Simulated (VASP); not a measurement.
# ZnP (Pm-3m) in VASP: notebook

Aim: see how the results for ZnP move with the level of theory and the settings. Levels: TPSS, TB-mBJ. Tasks: band structure.

Program: VASP 6.6.1. These are calculated values, not measurements. Logs are shortened: lines on timing, memory, paths and dates and some standing lists are left out, and cuts for length are marked.

### Step 1. The structure

The structure is cubic, space group Pm-3m (No. 221). The conventional cell has a = 3.419 Å, b = 3.419 Å, c = 3.419 Å, α = 90.00°, β = 90.00°, γ = 90.00°. Around Zn (site symmetry m-3m) lie 8 P at 2.96 Å. Around P (site symmetry m-3m) lie 8 Zn at 2.96 Å.

The cell was built by a generator and needn't be a form met in nature.

### Step 2. Band structure, TPSS

File INCAR:

```
SYSTEM = ZnP
ALGO = Normal
EDIFF = 1E-6
ENCUT = 520
ISIF = 2
ISMEAR = -1
LASPH = .TRUE.
LCHARG = .FALSE.
LMIXTAU = .TRUE.
LREAL = .FALSE.
LWAVE = .FALSE.
METAGGA = TPSS
NBANDS = 16
NELM = 80
PREC = Accurate
SIGMA = 0.05
```

File KPOINTS:

```
k-points
0
G
  8 8 8
  0 0 0
```

File POSCAR:

```
ZnP
1.0
    3.4193851600      0.0000000000      0.0000000000
    0.0000000000      3.4193851600      0.0000000000
    0.0000000000      0.0000000000      3.4193851600
Zn P
1 1
Direct
    0.0000000000      0.0000000000      0.0000000000
    0.5000000000      0.5000000000      0.5000000000
```

File KPOINTS_OPT:

```
path GXMGRX,MR
15
line-mode
reciprocal
 0.0000000000  0.0000000000  0.0000000000  G
 0.0000000000  0.5000000000  0.0000000000  X

 0.0000000000  0.5000000000  0.0000000000  X
 0.5000000000  0.5000000000  0.0000000000  M

 0.5000000000  0.5000000000  0.0000000000  M
 0.0000000000  0.0000000000  0.0000000000  G

 0.0000000000  0.0000000000  0.0000000000  G
 0.5000000000  0.5000000000  0.5000000000  R

 0.5000000000  0.5000000000  0.5000000000  R
 0.0000000000  0.5000000000  0.0000000000  X

 0.5000000000  0.5000000000  0.0000000000  M
 0.5000000000  0.5000000000  0.5000000000  R
```

Potentials or basis: VASP PAW PBE potentials, release 64 (Zn, P).

Started as:

```sh
$ cat potpaw_PBE.64/Zn/POTCAR potpaw_PBE.64/P/POTCAR > POTCAR
$ mpirun -np 1 vasp_std > vasp.out
```

OUTCAR:

```text
SYSTEM = ZnP
   EDIFF = 1E-6
   ENCUT = 520
   ISIF = 2
   ISMEAR = -1
   LASPH = .TRUE.
   LREAL = .FALSE.
   METAGGA = TPSS
   NELM = 80
   PREC = Accurate

 ion  position               nearest neighbor table
   1  0.000  0.000  0.000-   2 2.96   2 2.96   2 2.96   2 2.96   2 2.96   2 2.96   2 2.96   2 2.96

   2  0.500  0.500  0.500-   1 2.96   1 2.96   1 2.96   1 2.96   1 2.96   1 2.96   1 2.96   1 2.96

  LATTYP: Found a simple cubic cell.
 ALAT       =     3.4193851600

  Lattice vectors:

 A1 = (   3.4193851600,   0.0000000000,   0.0000000000)
 A2 = (   0.0000000000,   3.4193851600,   0.0000000000)
 A3 = (   0.0000000000,   0.0000000000,   3.4193851600)

Analysis of symmetry for initial positions (statically):
=====================================================================
 Subroutine PRICEL returns:
 Original cell was already a primitive cell.

 Routine SETGRP: Setting up the symmetry group for a
 simple cubic supercell.

 Subroutine GETGRP returns: Found 48 space group operations
 (whereof 48 operations were pure point group operations)
 out of a pool of 48 trial point group operations.

The static configuration has the point symmetry O_h .

Analysis of symmetry for dynamics (positions and initial velocities):
=====================================================================
 Subroutine PRICEL returns:
 Original cell was already a primitive cell.

 Routine SETGRP: Setting up the symmetry group for a
 simple cubic supercell.

 Subroutine GETGRP returns: Found 48 space group operations
 (whereof 48 operations were pure point group operations)
 out of a pool of 48 trial point group operations.

The dynamic configuration has the point symmetry O_h .

 Subroutine INISYM returns: Found 48 space group operations
 (whereof 48 operations are pure point group operations),
 and found     1 'primitive' translations

----------------------------------------------------------------------------------------

                                     Primitive cell

  volume of cell :      39.9801

  direct lattice vectors                    reciprocal lattice vectors
     3.419385160  0.000000000  0.000000000     0.292450237  0.000000000  0.000000000
     0.000000000  3.419385160  0.000000000     0.000000000  0.292450237  0.000000000
     0.000000000  0.000000000  3.419385160     0.000000000  0.000000000  0.292450237

  length of vectors
     3.419385160  3.419385160  3.419385160     0.292450237  0.292450237  0.292450237

  position of ions in fractional coordinates (direct lattice)
     0.000000000  0.000000000  0.000000000
     0.500000000  0.500000000  0.500000000

  ion indices of the primitive-cell ions
   primitive index   ion index
                 1           1
                 2           2

----------------------------------------------------------------------------------------

 KPOINTS: k-points

Automatic generation of k-mesh.
 Grid dimensions read from file:
 generate k-points for:    8    8    8

 Generating k-lattice:

  Cartesian coordinates                     Fractional coordinates (reciprocal lattice)
     0.036556280  0.000000000  0.000000000     0.125000000  0.000000000  0.000000000
     0.000000000  0.036556280  0.000000000     0.000000000  0.125000000  0.000000000
     0.000000000  0.000000000  0.036556280     0.000000000  0.000000000  0.125000000

  Length of vectors
     0.036556280  0.036556280  0.036556280

  Shift w.r.t. Gamma in fractional coordinates (k-lattice)
     0.000000000  0.000000000  0.000000000

 Subroutine IBZKPT returns following result:
 ===========================================

 Found     35 irreducible k-points:

 Following reciprocal coordinates:
            Coordinates               Weight
  0.000000  0.000000  0.000000      1.000000
  0.125000  0.000000  0.000000      6.000000
  0.250000  0.000000  0.000000      6.000000
  0.375000  0.000000  0.000000      6.000000
  0.500000  0.000000  0.000000      3.000000
  0.125000  0.125000  0.000000     12.000000
[... 16 lines left out ...]
  0.375000  0.375000  0.125000     24.000000
  0.500000  0.375000  0.125000     24.000000
 [... further k-points ...]
   k-points           NKPTS =     35   k-points in BZ     NKDIM =     35   number of bands    NBANDS=     16
   number of dos      NEDOS =    301   number of ions     NIONS =      2
   total plane-waves  NPLWV =  21952
   dimension x,y,z NGX =    28 NGY =   28 NGZ =   28
   dimension x,y,z NGXF=    56 NGYF=   56 NGZF=   56
   ions per type =               1   1
   NGX,Y,Z   is equivalent  to a cutoff of  13.61, 13.61, 13.61 a.u.
   NGXF,Y,Z  is equivalent  to a cutoff of  27.23, 27.23, 27.23 a.u.
 SYSTEM =  ZnP
   PREC   = accura    normal or accurate (medium, high low for compatibility)
   ISTART =      0    job   : 0-new  1-cont  2-samecut
   ICHARG =      2    charge: 1-file 2-atom 10-const
   ISPIN  =      1    spin polarized calculation?
   LNONCOLLINEAR =      F non collinear calculations
   LSORBIT =      F    spin-orbit coupling
   LASPH  =      T    aspherical Exc in radial PAW
   ENCUT  =  520.0 eV  38.22 Ry    6.18 a.u.   6.36  6.36  6.36*2*pi/ulx,y,z
   NELM   =     80;   NELMIN=  2; NELMDL= -5     # of ELM steps
   EDIFF  = 0.1E-05   stopping-criterion for ELM
   LREAL  =      F    real-space projection
   EDIFFG = 0.1E-04   stopping-criterion for IOM
   NSW    =      0    number of steps for IOM
   IBRION =     -1    ionic relax: 0-MD 1-quasi-New 2-CG
   NFREE  =      0    steps in history (QN), initial steepest desc. (CG)
   ISIF   =      2    stress and relaxation
   ISYM   =      2    0-nonsym 1-usesym 2-fastsym
   POTIM  = 0.5000    time-step for ionic-motion
   TEBEG  =    0.0;   TEEND  =   0.0 temperature during run
   PSTRESS=    0.0 pullay stress
   NELECT =      17.0000    total number of electrons
   NUPDOWN=      -1.0000    fix difference up-down
   EMIN   =  10.00;   EMAX   =-10.00  energy-range for DOS
   EFERMI =   0.00;   METHOD = LEGACY
   ISMEAR =    -1;   SIGMA  =   0.05  broadening in eV -4-tet -1-fermi 0-gaus
   EFERMI_NEDOS =   21; number of points for ismear=-14 and -15
   IALGO  =     38    algorithm
   IMIX   =      4    mixing-type and parameters
     AMIX     =   0.40;   BMIX     =  1.00
     AMIX_MAG =   1.60;   BMIX_MAG =  1.00
  volume/ion in A,a.u.               =      19.99       134.90
  Fermi-wavevector in a.u.,A,eV,Ry     =   1.231052  2.326351 20.619485  1.515489
  Thomas-Fermi vector in A             =   2.365877
   LORBIT       =      0    0 simple, 1 ext, 2 COOP (PROOUT), +10 PAW based schemes
   METAGGA = TPSS    functional components
   LHFCALC =     F    Hartree Fock is set to
   AEXX    =    0.0000 exact exchange contribution
   IVDW    =     0    specifies the selected vdW correction
   LEPSILON=     F    determine dielectric tensor
   LRPA    =     F    only Hartree local field effects (RPA)
 non-spin polarized calculation
  energy-cutoff  :      520.00
  volume of cell :       39.98
 maximum number of plane-waves:      1108
 NGX is ok and might be reduce to    28
   NGX = 13   NGY = 13   NGZ = 13

 number of electron      16.9999993 magnetization

 Free energy of the ion-electron system (eV)
  ---------------------------------------------------
  ext. energy  EPLUGINS =         0.00000000
  ---------------------------------------------------
  free energy    TOTEN  =       -18.02624437 eV

  energy without entropy =      -18.01714880  energy(sigma->0) =      -18.02169659

 E-fermi :   3.3642     XC(G=0): -10.4413

 val. band max:        3.3621600542   @ k =   0.3750   0.3750   0.0000
 cond. band min:       3.4914122727   @ k =   0.3750   0.1250   0.1250
 fundamental gap:      0.1292522185
 Fermi energy:         3.3642412391

 k-point     1 :       0.0000    0.0000    0.0000
  band No.  band energies     occupation
      1      -8.5407      2.00000
      2      -3.7303      2.00000
      3      -3.7303      2.00000
      4      -3.4902      2.00000
      5      -3.4902      2.00000
      6      -3.4902      2.00000
[... 8 lines left out ...]
     15      14.3316      0.00000
     16      17.1549      0.00000

 k-point     2 :       0.1250    0.0000    0.0000
  band No.  band energies     occupation
      1      -8.3872      2.00000
      2      -3.7250      2.00000
      3      -3.7137      2.00000
      4      -3.5087      2.00000
      5      -3.5087      2.00000
      6      -3.4886      2.00000
[... 8 lines left out ...]
     15      13.6826      0.00000
     16      17.2369      0.00000

 k-point     3 :       0.2500    0.0000    0.0000
  band No.  band energies     occupation
      1      -7.9563      2.00000
      2      -3.7126      2.00000
      3      -3.6904      2.00000
      4      -3.5516      2.00000
      5      -3.5516      2.00000
      6      -3.4845      2.00000
[... 8 lines left out ...]
     15      13.9453      0.00000
     16      16.3745      0.00000

 k-point     4 :       0.3750    0.0000    0.0000
  band No.  band energies     occupation
      1      -7.3807      2.00000
      2      -3.7486      2.00000
      3      -3.7000      2.00000
      4      -3.5931      2.00000
      5      -3.5931      2.00000
      6      -3.4804      2.00000
[... 8 lines left out ...]
     15      14.6386      0.00000
     16      16.7564      0.00000

 k-point     5 :       0.5000    0.0000    0.0000
  band No.  band energies     occupation
      1      -7.0577      2.00000
      2      -3.8687      2.00000
      3      -3.6947      2.00000
      4      -3.6100      2.00000
      5      -3.6100      2.00000
      6      -3.4788      2.00000
[... 8 lines left out ...]
     15      13.8974      0.00000
     16      17.8137      0.00000

 k-point     6 :       0.1250    0.1250    0.0000
  band No.  band energies     occupation
      1      -8.2366      2.00000
      2      -3.7155      2.00000
      3      -3.6993      2.00000
      4      -3.5263      2.00000
      5      -3.5114      2.00000
      6      -3.5008      2.00000
[... 8 lines left out ...]
     15      14.1663      0.00000
     16      16.1664      0.00000

 k-point     7 :       0.2500    0.1250    0.0000
  band No.  band energies     occupation
      1      -7.8150      2.00000
      2      -3.7052      2.00000
      3      -3.6691      2.00000
      4      -3.5607      2.00000
      5      -3.5483      2.00000
      6      -3.4989      2.00000
[... 8 lines left out ...]
     15      14.3235      0.00000
     16      15.9603      0.00000

 k-point     8 :       0.3750    0.1250    0.0000
  band No.  band energies     occupation
      1      -7.2580      2.00000
      2      -3.7281      2.00000
      3      -3.6742      2.00000
      4      -3.5872      2.00000
      5      -3.5752      2.00000
      6      -3.4937      2.00000
[... 8 lines left out ...]
     15      15.7686      0.00000
     16      16.3633      0.00000

 k-point     9 :       0.5000    0.1250    0.0000
  band No.  band energies     occupation
      1      -6.9505      2.00000
      2      -3.7949      2.00000
      3      -3.6733      2.00000
      4      -3.6029      2.00000
      5      -3.5848      2.00000
      6      -3.4914      2.00000
[... 8 lines left out ...]
     15      15.1954      0.00000
     16      16.6607      0.00000
[... 172 lines left out ...]
 k-point    19 :       0.5000    0.1250    0.1250
  band No.  band energies     occupation
      1      -6.8417      2.00000
      2      -3.7331      2.00000
      3      -3.6581      2.00000
      4      -3.6404      2.00000
      5      -3.5233      2.00000
      6      -3.5046      2.00000
[... 8 lines left out ...]
     15      15.4341      0.00000
     16      16.0358      0.00000

 k-point    20 :       0.2500    0.2500    0.1250
  band No.  band energies     occupation
      1      -7.2926      2.00000
      2      -3.6762      2.00000
      3      -3.6125      2.00000
      4      -3.5856      2.00000
      5      -3.5444      2.00000
      6      -3.5206      2.00000
[... 8 lines left out ...]
     15      13.9453      0.00000
     16      17.0543      0.00000

 k-point    21 :       0.3750    0.2500    0.1250
  band No.  band energies     occupation
      1      -6.8074      2.00000
      2      -3.6774      2.00000
      3      -3.6195      2.00000
      4      -3.5927      2.00000
      5      -3.5261      2.00000
      6      -3.4701      2.00000
[... 8 lines left out ...]
     15      14.8475      0.00000
     16      16.1560      0.00000

 k-point    22 :       0.5000    0.2500    0.1250
  band No.  band energies     occupation
      1      -6.5557      2.00000
      2      -3.6598      2.00000
      3      -3.6516      2.00000
      4      -3.5877      2.00000
      5      -3.5165      2.00000
      6      -3.4286      2.00000
[... 8 lines left out ...]
     15      14.7227      0.00000
     16      15.5104      0.00000

 k-point    23 :       0.3750    0.3750    0.1250
  band No.  band energies     occupation
      1      -6.4163      2.00000
      2      -3.6604      2.00000
      3      -3.6020      2.00000
      4      -3.6016      2.00000
      5      -3.4654      2.00000
      6      -3.3766      2.00000
[... 8 lines left out ...]
     15      15.3836      0.00000
     16      15.4342      0.00000

 k-point    24 :       0.5000    0.3750    0.1250
  band No.  band energies     occupation
      1      -6.2284      2.00000
      2      -3.6316      2.00000
      3      -3.6306      2.00000
      4      -3.5925      2.00000
      5      -3.4379      2.00000
      6      -3.2926      2.00000
[... 8 lines left out ...]
     15      15.1625      0.00000
     16      15.5462      0.00000

 [... further k-points ...]
[... 5 lines left out ...]
  --------------------------------------------------------------------------------------
  -------------------------------------------------------------------------------------
  Total       -3.2749443     -3.2749443     -3.2749443     -0.0000000      0.0000000     -0.0000000
  in kB     -131.2412737   -131.2412737   -131.2412737     -0.0000000      0.0000000     -0.0000000
  external PRESSURE =    -131.2412737 kB  Pullay stress =       0.0000000 kB

 VOLUME and BASIS-vectors are now :
 -----------------------------------------------------------------------------
  energy-cutoff  :      520.00
  volume of cell :       39.98
      direct lattice vectors                 reciprocal lattice vectors
     3.419385160  0.000000000  0.000000000     0.292450237  0.000000000  0.000000000
     0.000000000  3.419385160  0.000000000     0.000000000  0.292450237  0.000000000
     0.000000000  0.000000000  3.419385160     0.000000000  0.000000000  0.292450237

 POSITION                                       TOTAL-FORCE (eV/Angst)
 -----------------------------------------------------------------------------------
      0.00000      0.00000      0.00000         0.000000      0.000000      0.000000
      1.70969      1.70969      1.70969         0.000000      0.000000      0.000000
 -----------------------------------------------------------------------------------
    total drift:                               -0.000000     -0.000000     -0.000000

  FREE ENERGIE OF THE ION-ELECTRON SYSTEM (eV)
  ---------------------------------------------------
  free  energy   TOTEN  =       -18.0262443744 eV

  energy  without entropy=      -18.0171487997  energy(sigma->0) =      -18.02169659
```

Wall time 2.3 min (1 thread of Intel Xeon Platinum 8488C (Sapphire Rapids), shared host); peak memory 0.18 GiB.

What came out:

```
Free energy             : -18.0262 eV
Pressure                : -13.1 GPa
Band gap along the path : none (metal or under the smearing width)
```

Levels at the corners of the path, in eV from the Fermi level:
```tsv
point	band 5	band 6	band 7	band 8	band 9	band 10	band 11	band 12	band 13	band 14
Γ	-6.85	-6.85	-0.19	-0.17	-0.17	-0.17	5.56	5.56	10.97	10.97
X	-6.97	-6.84	-5.82	1.16	1.16	3.99	4.44	6.43	6.43	7.07
X	-6.97	-6.84	-5.82	1.16	1.16	3.99	4.44	6.43	6.43	7.07
M	-6.77	-6.51	-3.98	-3.98	-1.87	1.62	7.91	7.91	8.57	9.82
M	-6.77	-6.51	-3.98	-3.98	-1.87	1.62	7.91	7.91	8.57	9.82
Γ	-6.85	-6.85	-0.19	-0.17	-0.17	-0.17	5.56	5.56	10.97	10.97
Γ	-6.85	-6.85	-0.19	-0.17	-0.17	-0.17	5.56	5.56	10.97	10.97
R	-6.76	-6.76	-1.77	-1.77	-1.77	1.19	1.29	1.29	1.29	17.69
R	-6.76	-6.76	-1.77	-1.77	-1.77	1.19	1.29	1.29	1.29	17.69
X	-6.97	-6.84	-5.82	1.16	1.16	3.99	4.44	6.43	6.43	7.07
M	-6.77	-6.51	-3.98	-3.98	-1.87	1.62	7.91	7.91	8.57	9.82
R	-6.76	-6.76	-1.77	-1.77	-1.77	1.19	1.29	1.29	1.29	17.69
```

Caveat: the PAW data sets were made with another functional, which shifts forces and pressure a little.

### Step 3. Band structure, TB-mBJ

POSCAR is that of step 2.

File INCAR.step1:

```
SYSTEM = ZnP
ALGO = Normal
EDIFF = 1E-5
ENCUT = 520
GGA = PE
ISIF = 2
ISMEAR = -1
LASPH = .TRUE.
LCHARG = .FALSE.
LREAL = .FALSE.
LWAVE = .TRUE.
NBANDS = 16
NELM = 80
PREC = Accurate
SIGMA = 0.05
```

File INCAR.step2:

```
SYSTEM = ZnP
ALGO = Normal
EDIFF = 1E-6
ENCUT = 520
ISIF = 2
ISMEAR = -1
ISTART = 1
LASPH = .TRUE.
LCHARG = .FALSE.
LREAL = .FALSE.
LWAVE = .FALSE.
METAGGA = MBJ
NBANDS = 16
NELM = 80
PREC = Accurate
SIGMA = 0.05
```

KPOINTS is that of step 2.

KPOINTS_OPT is that of step 2.

Potentials or basis: VASP PAW PBE potentials, release 64 (Zn, P).

Started as:

```sh
$ cat potpaw_PBE.64/Zn/POTCAR potpaw_PBE.64/P/POTCAR > POTCAR
$ cp INCAR.step1 INCAR
$ mpirun -np 1 vasp_std > vasp.out
$ cp INCAR.step2 INCAR
$ mpirun -np 1 vasp_std > vasp.out
```

It took 83 s on 1 thread of Intel Xeon Platinum 8488C (Sapphire Rapids), shared host; peak memory 0.18 GiB.

The run converged. Its results:

```yaml
Band_gap_along_the_path: none (metal or under the smearing width)
```

Levels at the corners of the path, in eV from the Fermi level:
```
point  band 7  band 8  band 9  band 10  band 11  band 12
    Γ   -0.26   -0.26   -0.26     0.20     5.50     5.50
    X   -5.91    1.04    1.04     4.21     4.68     6.56
    X   -5.91    1.04    1.04     4.21     4.68     6.56
    M   -4.06   -4.06   -1.61     1.53     8.18     8.18
    M   -4.06   -4.06   -1.61     1.53     8.18     8.18
    Γ   -0.26   -0.26   -0.26     0.20     5.50     5.50
    Γ   -0.26   -0.26   -0.26     0.20     5.50     5.50
    R   -1.98   -1.98   -1.98     1.45     1.45     1.45
    R   -1.98   -1.98   -1.98     1.45     1.45     1.45
    X   -5.91    1.04    1.04     4.21     4.68     6.56
    M   -4.06   -4.06   -1.61     1.53     8.18     8.18
    R   -1.98   -1.98   -1.98     1.45     1.45     1.45
```

Caveat: the PAW data sets were made with another functional, which shifts forces and pressure a little.

### Step 4. The reference run

An earlier run on the cell as given: functional PBE; potentials or basis VASP PAW PBE potentials, release 64 (Zn, P); cutoff 520 eV; k mesh 8 × 8 × 8; occupations fermi-dirac, width 0.05 eV; no spin polarisation.

- Pressure: -11.8 GPa
- Band gap on the k mesh: none (metal or under the smearing width)

### Step 5. The runs side by side

| task | level | pressure (GPa) |
| --- | --- | --- |
| band structure | TPSS | -13.1 |
| band structure | TB-mBJ | - |
| single point | PBE | -11.8 |

Alike in all rows: potentials or basis VASP PAW PBE potentials, release 64 (Zn, P); no spin polarisation; cell as given; k mesh 8 × 8 × 8; cutoff (eV) 520; smearing fermi-dirac 0.05 eV.

Caveats: the PAW data sets were made with another functional, which shifts forces and pressure a little (some runs).

Absolute energies hang on the potentials; compare differences alone.
